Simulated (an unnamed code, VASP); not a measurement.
# PtSe2 in two plane-wave programs, part 2 of 2

Aim: how closely do two programs agree when they are given the same cell, functional and k mesh? Of the first pair: The cell is taken from a series of runs on this material, whose earlier steps may have relaxed, scaled, displaced or heated it; both programs get it as it stands.

VASP 6.6.1 and the unnamed code.

So far. Step 2 (VASP: single point, PBE, pair 1): The run ends at a pressure of -1.91 GPa, with forces up to 1.7 eV/Å.

### 6. VASP: single point, PBE, start cell, pair 2

Level of this step: PBE; plane waves and PAW (Pt, Se) (VASP).

The same cell, functional, mesh and smearing now go to VASP, with its own data sets.

The input, INCAR:

```
SYSTEM = PtSe2
PREC = Accurate
ENCUT = 400
EDIFF = 1E-06
NELM = 120
ISMEAR = 0
SIGMA = 0.02
LREAL = .FALSE.
ALGO = Normal
GGA = PE
NBANDS = 17
LASPH = .TRUE.
LORBIT = 11
LWAVE = .FALSE.
LCHARG = .FALSE.
ISIF = 2
LDIPOL = .TRUE.
IDIPOL = 3
DIPOL = 0.5 0.5 0.334
LVHAR = .TRUE.
GGA_COMPAT = .FALSE.
EFERMI = MIDGAP
NELMDL = -8
KPAR = 2
```

The input, POSCAR:

```
PtSe2
1.0
    3.7856370320      0.0000000000      0.0000000000
   -1.8928185160      3.2784578392      0.0000000000
    0.0000000000      0.0000000000     29.9272000000
Pt Se
1 2
Direct
    0.0000000000      0.0000000000      0.3341441899
    0.3333333333      0.6666666667      0.3778510853
    0.6666666667      0.3333333333      0.2904372945
```

The input, KPOINTS:

```
Automatic mesh
0
Gamma
9 9 1
0 0 0
```

Potentials, in the order of the species: Pt and Se (PBE family, release 64).

Run with:

```sh
> mpirun -np 2 vasp_std
```

Numbers of over 12 decimals in the logs are rounded to 6 here.

The program printed:

```text
[... set-up lines as in an earlier step ...]
 entering main loop
       N       E                     dE             d eps       ncg     rms          rms(c)
DAV:   1     0.165564155902E+03    0.16556E+03   -0.59527E+03   408   0.736E+02
DAV:   2     0.396765493193E+01   -0.16160E+03   -0.15347E+03   690   0.145E+02
DAV:   3    -0.148611582143E+02   -0.18829E+02   -0.18731E+02   521   0.658E+01
DAV:   4    -0.151308146763E+02   -0.26966E+00   -0.26916E+00   548   0.952E+00
[...]
DAV:  22    -0.142840885347E+02   -0.20128E-05   -0.11989E-07   451   0.187E-03    0.224E-03
DAV:  23    -0.142840918258E+02   -0.32911E-05   -0.33766E-07   413   0.262E-03    0.120E-03
DAV:  24    -0.142840924001E+02   -0.57433E-06   -0.22239E-08   435   0.899E-04
   1 F= -.14284092E+02 E0= -.14284092E+02  d E =0.000000E+00
```

OUTCAR, selected parts (step 6):

```text
  Total       -1.1753066     -1.1753066     -0.6108617      0.0000000      0.0000000      0.0000000
  in kB       -5.0697564     -5.0697564     -2.6349889      0.0000000      0.0000000      0.0000000
  external PRESSURE =      -4.2581672 kB  Pullay stress =       0.0000000 kB

 POSITION                                       TOTAL-FORCE (eV/Angst)
 -----------------------------------------------------------------------------------
      0.00000      0.00000     10.00000        -0.000000     -0.000000     -0.000000
     -0.00000      2.18564     11.30802         0.000000      0.000000     -0.222833
      1.89282      1.09282      8.69197        -0.000000      0.000000      0.222833
 -----------------------------------------------------------------------------------
    total drift:                                0.000000     -0.000000      0.000056

  FREE ENERGIE OF THE ION-ELECTRON SYSTEM (eV)
  ---------------------------------------------------
  free  energy   TOTEN  =       -14.2840924001 eV

  energy  without entropy=      -14.2840924001  energy(sigma->0) =      -14.28409240

[... 3 further parts left out ...]
[key lines of the parts left out:]
E-fermi :  -3.2731
```

The run ends at a pressure of -0.43 GPa, with forces up to 0.22 eV/Å.

### 7. Comparison

What differs besides the data sets and the points named for the pairs above, as far as they apply: the data sets hold 50 valence electrons in the unnamed code (on its PAW soft_1 files) and 22 in VASP. Total energies have different zeros and are not compared.

Forces (eV/Å; atoms numbered as in POSCAR):

```
atom       unnamed x, y, z          VASP x, y, z
 Pt1   0.000, 0.000, 0.000   0.000, 0.000, 0.000
 Se2  0.000, 0.000, -0.222  0.000, 0.000, -0.223
 Se3   0.000, 0.000, 0.222   0.000, 0.000, 0.223
```

The forces differ by 0.5 meV/Å r.m.s., which is 0.5 % of the r.m.s. force of 0.105 eV/Å (both taken over all components). Where the cell holds vacuum, a pressure given here is an average over it and none of the material.

### 8. The unnamed code: relaxation, PBE

The two programs are compared at the cell with which this relaxation starts, whose forces are those of its first step.

The structure compared here is the start of the unnamed-code relaxation; VASP solves that cell, so the two are compared at the walk's first step.

The input, input.yaml:

```yaml
crystal:
  lattice:
    - [3.8231185868, 0.0, 0.0]
    - [-1.9115592934, 3.3109178178, 0.0]
    - [0.0, 0.0, 29.9272]
  atoms:
    - { symbol: Pt, position: [0.0, 0.0, 0.3341441899] }
    - { symbol: Se, position: [0.3333333333, 0.6666666667, 0.3771639509] }
    - { symbol: Se, position: [0.6666666667, 0.3333333333, 0.2911244289] }
  periodic: [true, true, false]
kpoints:
  mp_grid: { grid: [9, 9, 1] }
hamiltonian:
  xc: pbe
  pseudopotentials: { kind: paw, paw: { folder: soft_1 } }
scf:
  occupations: { method: gaussian, width: 0.02 }
output:
  forces: true
  stress: true
  eigenvalues: true
relax:
  adjacent_minimum: "off"
  f_tol: 0.001
  max_steps: 60
```

Run with:

```sh
> dft run input.yaml --threads 4 --pin off --max-ram 16384MiB --backend cpu --events-out ev --progress --plain --runs-dir out
```

The program printed:

```text
[...]
Crystal: 3 atoms, lattice volume = 378.819 Å³
Basis set: ecut = 420 eV, 7385 PW (Γ), exchange–correlation on 54×54×432 points (8 copies of the dense FFT grid, shifted against one another)
Bands: 30, of which v1, the nominal top of the filled ones, is band 25 counted from 1 (24 counted from 0)
Symmetry: 12 space group operations
[...]
--- Relaxed structure (4 steps of the walk, 3 accepted, 0 SCFs on fresh bases) ---
  F+E_penalty+E_count = -23464.04406450 eV   max|allowed force component| = 3.402e-5 eV/Å
  cell:  # Å, volume = 378.8194 Å³
    - [3.823119, 0.0, 0.0]
    - [-1.911559, 3.310918, 0.0]
    - [0.0, 0.0, 29.9272]
  atoms:
    - { symbol: Pt, position: [0, 0, 0.3341441899] }
    - { symbol: Se, position: [0.333333, 0.666667, 0.376488] }
    - { symbol: Se, position: [0.666667, 0.333333, 0.291800] }
[key lines of the parts left out:]
SCF converged after 5 iterations
Free energy (F): -23464.044065 eV
Fermi energy:    -5.081225 eV
P = ½ c Tr σ = -1.7258 N/m
```

Wall time 8.6 s (4 threads of Arm Neoverse V2, shared host); peak memory 0.72 GiB.

### 9. VASP: single point, PBE, start cell, pair 3

The same cell, functional, mesh and smearing now go to VASP, with its own data sets.

INCAR is that of step 6.

The input, POSCAR:

```
PtSe2
1.0
    3.8231185868      0.0000000000      0.0000000000
   -1.9115592934      3.3109178178      0.0000000000
    0.0000000000      0.0000000000     29.9272000000
Pt Se
1 2
Direct
    0.0000000000      0.0000000000      0.3341441899
    0.3333333333      0.6666666667      0.3771639512
    0.6666666667      0.3333333333      0.2911244286
```

KPOINTS is that of step 6.

Run with:

```sh
> mpirun -np 2 vasp_std
```

The program printed:

```text
[... set-up lines as in an earlier step ...]
 entering main loop
       N       E                     dE             d eps       ncg     rms          rms(c)
DAV:   1     0.162708450108E+03    0.16271E+03   -0.59630E+03   408   0.736E+02
DAV:   2     0.472391715867E+01   -0.15798E+03   -0.14933E+03   673   0.146E+02
DAV:   3    -0.148097692752E+02   -0.19534E+02   -0.19426E+02   527   0.674E+01
DAV:   4    -0.151117865735E+02   -0.30202E+00   -0.30158E+00   518   0.998E+00
[...]
DAV:  22    -0.142639991194E+02   -0.24936E-05   -0.64512E-08   435   0.121E-03    0.113E-03
DAV:  23    -0.142640018697E+02   -0.27503E-05   -0.11853E-07   420   0.136E-03    0.534E-04
DAV:  24    -0.142640027667E+02   -0.89700E-06   -0.14072E-08   442   0.555E-04
   1 F= -.14264003E+02 E0= -.14264003E+02  d E =0.000000E+00
```

Parts of OUTCAR (step 9):

```text
  Total       -1.8302092     -1.8302092     -0.5774030      0.0000000      0.0000000      0.0000000
  in kB       -7.7406790     -7.7406790     -2.4420660      0.0000000      0.0000000      0.0000000
  external PRESSURE =      -5.9744747 kB  Pullay stress =       0.0000000 kB

 POSITION                                       TOTAL-FORCE (eV/Angst)
 -----------------------------------------------------------------------------------
      0.00000      0.00000     10.00000         0.000000      0.000000     -0.000000
     -0.00000      2.20728     11.28746        -0.000000      0.000000     -0.214026
      1.91156      1.10364      8.71254         0.000000      0.000000      0.214026
 -----------------------------------------------------------------------------------
    total drift:                               -0.000000      0.000000      0.000059

  FREE ENERGIE OF THE ION-ELECTRON SYSTEM (eV)
  ---------------------------------------------------
  free  energy   TOTEN  =       -14.2640027667 eV

  energy  without entropy=      -14.2640027667  energy(sigma->0) =      -14.26400277

[... 1 part as in an earlier step ...]

[... 2 further parts left out ...]
[key lines of the parts left out:]
E-fermi :  -3.3223
```

The run ends at a pressure of -0.60 GPa, with forces up to 0.21 eV/Å.

### 10. Side by side

What differs besides the data sets and the points named for the pairs above, as far as they apply: the data sets hold 50 valence electrons in the unnamed code (on its PAW soft_1 files) and 22 in VASP. Total energies have different zeros and are not compared.

Forces (eV/Å; atoms numbered as in POSCAR):

| atom | unnamed code x, y, z | VASP x, y, z |
| --- | --- | --- |
| Pt1 | 0.000, 0.000, 0.000 | 0.000, 0.000, 0.000 |
| Se2 | 0.000, 0.000, -0.212 | 0.000, 0.000, -0.214 |
| Se3 | 0.000, 0.000, 0.212 | 0.000, 0.000, 0.214 |

The forces differ by 0.8 meV/Å r.m.s., which is 0.8 % of the r.m.s. force of 0.101 eV/Å (both taken over all components). Where the cell holds vacuum, a pressure given here is an average over it and none of the material.

### 11. Results

| Item | Value |
| --- | --- |
| r.m.s. force difference (single point, PBE, pair 1) | 0.14 % of the r.m.s. force |
| r.m.s. force difference (single point, PBE, start cell, pair 2) | 0.49 meV/Å |
| r.m.s. force difference (single point, PBE, start cell, pair 3) | 0.78 meV/Å |

**Reading.** The r.m.s. force difference is 0.78 meV/Å (single point, PBE, start cell, pair 3), within the 12 meV/Å picked in this series as the mark of a large difference. The data sets hold unlike numbers of valence electrons (50 in the unnamed code and 22 in VASP), so part of the differences may come from the potentials. 12 further pairs of this series are not shown here. How closely two codes agree says nothing of how well the functional describes the real material.

[Lines on the potential files, build, host, timing and source positions are cut from VASP's logs without a mark.]

[Logs are printed without paths, hosts, clocks, repeated set-up lines and the standing remarks that a program may print on its own settings, such as how far it seeks lower states.]

[Hosts, paths, dates, database ids (printed as entryN), source tags and the programs' standing remarks are cut or masked in the printed files.]

[VASP runs that did not converge can be left out without a line of their own.]
